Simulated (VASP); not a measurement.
These are vdW-DF2, VASP's PBE PAW potentials (set 64) (plane waves; VASP) values and carry that method's errors.

The input files of a VASP run:

**INCAR**
```
! general
SYSTEM  =Mg2Ge
PREC    =Accurate
ENCUT   =520
LREAL   =.FALSE.
LASPH   =.TRUE.

! electronic loop
EDIFF   =1E-6
NELM    =100
ALGO    =Normal
LMAXMIX =4

! smearing
ISMEAR  =0
SIGMA   =0.05

! functional
GGA     =ML
LUSE_VDW=.TRUE.
AGGAC   =0.0
ZAB_VDW =-1.8867

! ions
IBRION  =2
NSW     =60
ISIF    =3
EDIFFG  =-0.02

! output
LWAVE   =.FALSE.
LCHARG  =.FALSE.
```

**KPOINTS**
```
Automatic mesh
0
Gamma
5 5 5
0 0 0
```

File POSCAR:
```
Mg2Ge
1
   -0.0000000000     3.2461504001     3.2461504001
    3.2461504001    -0.0000000000     3.2461504001
    3.2461504001     3.2461504001     0.0000000000
Mg Ge
2 1
Direct
  0.2500000000   0.2500000000   0.2500000000
  0.7500000000   0.7500000000   0.7500000000
  0.0000000000   0.0000000000   0.0000000000
```

POTCAR, in this order: Mg Ge_d (PBE.64 set). Program: vasp_std.

What VASP printed:

### OSZICAR
```
       N       E                     dE             d eps       ncg     rms          rms(c)
DAV:   1     0.870897196544E+02    0.87090E+02   -0.89437E+03   265   0.222E+03
DAV:   2     0.831991398959E+01   -0.78770E+02   -0.76927E+02   275   0.426E+02
DAV:   3    -0.139744033474E+01   -0.97174E+01   -0.96268E+01   320   0.101E+02
DAV:   4    -0.167797335918E+01   -0.28053E+00   -0.28043E+00   305   0.181E+01
DAV:   5    -0.168510958737E+01   -0.71362E-02   -0.71361E-02   347   0.302E+00    0.335E+00
DAV:   6    -0.112817166162E+01    0.55694E+00   -0.10152E+00   310   0.645E+00    0.161E+00
DAV:   7    -0.106923588494E+01    0.58936E-01   -0.38296E-01   315   0.433E+00    0.610E-01
DAV:   8    -0.108205298924E+01   -0.12817E-01   -0.39444E-02   310   0.337E+00    0.162E-01
DAV:   9    -0.108242436651E+01   -0.37138E-03   -0.41401E-03   315   0.120E+00    0.369E-02
DAV:  10    -0.108254864372E+01   -0.12428E-03   -0.35960E-04   275   0.202E-01    0.188E-02
DAV:  11    -0.108256370972E+01   -0.15066E-04   -0.32992E-05   295   0.684E-02    0.343E-03
DAV:  12    -0.108256525345E+01   -0.15437E-05   -0.50136E-06   305   0.184E-02    0.150E-03
DAV:  13    -0.108256532171E+01   -0.68265E-07   -0.34741E-07   175   0.675E-03
   1 F= -.10825653E+01 E0= -.10825653E+01  d E =-.108257E+01
       N       E                     dE             d eps       ncg     rms          rms(c)
DAV:   1    -0.108627215183E+01   -0.37069E-02   -0.48208E-02   320   0.408E+00    0.328E-01
DAV:   2    -0.108356469630E+01    0.27075E-02   -0.46982E-03   300   0.122E+00    0.166E-01
DAV:   3    -0.108286286086E+01    0.70184E-03   -0.94549E-04   310   0.481E-01    0.457E-02
DAV:   4    -0.108279089419E+01    0.71967E-04   -0.73248E-05   318   0.136E-01    0.142E-02
DAV:   5    -0.108279082106E+01    0.73132E-07   -0.26749E-06   285   0.166E-02
   2 F= -.10827908E+01 E0= -.10827908E+01  d E =-.225499E-03
```

### OUTCAR
```
------------------------ aborting loop because EDIFF is reached ----------------------------------------
  FORCE on cell =-STRESS in cart. coord.  units (eV):
  Direction    XX          YY          ZZ          XY          YZ          ZX
  --------------------------------------------------------------------------------------
  Total        0.0190801      0.0190801      0.0190801      0.0000000      0.0000000     -0.0000000
  in kB        0.4488764      0.4488764      0.4488764      0.0000000      0.0000000     -0.0000000
  external PRESSURE =       0.4488764 kB  Pullay stress =       0.0000000 kB
  volume of cell :       68.10
      direct lattice vectors                 reciprocal lattice vectors
     0.000000000  3.241240235  3.241240235    -0.154261938  0.154261938  0.154261938
     3.241240235  0.000000000  3.241240235     0.154261938 -0.154261938  0.154261938
     3.241240235  3.241240235  0.000000000     0.154261938  0.154261938 -0.154261938
  FREE ENERGIE OF THE ION-ELECTRON SYSTEM (eV)
  ---------------------------------------------------
  free  energy   TOTEN  =        -1.0827908211 eV

  energy  without entropy=       -1.0827908210  energy(sigma->0) =       -1.08279082

 reached required accuracy - stopping structural energy minimisation
```
(Selected blocks of OUTCAR.)

File CONTCAR:
```
Mg2Ge
   1.00000000000000
     0.0000000000000000    3.2412402345906015    3.2412402345906015
     3.2412402345906015    0.0000000000000000    3.2412402345906015
     3.2412402345906015    3.2412402345906015    0.0000000000000000
  Mg              Ge
     2     1
Direct
     0.2500000000000000    0.2500000000000000    0.2500000000000000
     0.7500000000000000    0.7500000000000000    0.7500000000000000
     1.0000000000000000    0.0000000000000000    1.0000000000000000
```

The compound is Mg2Ge in the antifluorite structure. This run relaxes it. Symmetry was kept, so distortions that lower it aren't found. The start is the result of an earlier pass.
